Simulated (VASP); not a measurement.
A convergence study with VASP on BN (hex): one setting is varied, all else stays as given below, so the limit is that of these other settings.

```
BN
1.0
    1.25200    -2.16853     0.00000
    1.25200     2.16853     0.00000
    0.00000     0.00000     6.66000
B N
2 2
Direct
  0.33333   0.66667   0.25000
  0.66667   0.33333   0.75000
  0.66667   0.33333   0.25000
  0.33333   0.66667   0.75000
```

Level of theory: LDA (Ceperley-Alder, Perdew-Zunger), VASP's LDA PAW potentials (set 64) (plane waves; VASP). The tightest run used: 700 eV cut-off, 20×20×7 Γ-centred mesh, Gaussian smearing of 0.010 eV, potentials B N.

Q: The settings run are 4×4×1 mesh; 6×6×2 mesh; 10×10×4 mesh; 12×12×4 mesh; 14×14×5 mesh; 16×16×6 mesh; 18×18×7 mesh; 20×20×7 mesh. From which on does the highest Γ mode stay within 5 cm⁻¹ of the tightest run?

A: From 6×6×2 mesh on: it is off by 0.5 there and by no more than 5 in any finer run, while 4×4×1 mesh is off by 5.9.
```tsv
setting	mean ε∞	highest Γ mode (cm⁻¹)	irreducible k-points	difference judged (cm⁻¹)
4×4×1 mesh	4.21	1355.9	4	5.9
6×6×2 mesh	4.13	1349.5	14	0.5
10×10×4 mesh	4.14	1350.0	42	0.0
12×12×4 mesh	4.14	1350.0	57	0.0
14×14×5 mesh	4.14	1349.9	72	0.1
16×16×6 mesh	4.14	1350.0	120	0.0
18×18×7 mesh	4.14	1350.0	148	0.0
20×20×7 mesh	4.14	1350.0	176	0.0
```

The compound is BN in the hex structure. The cell was not relaxed at this level. The Γ modes are without LO–TO splitting, so the highest one is not the LO mode, which lies well above it.
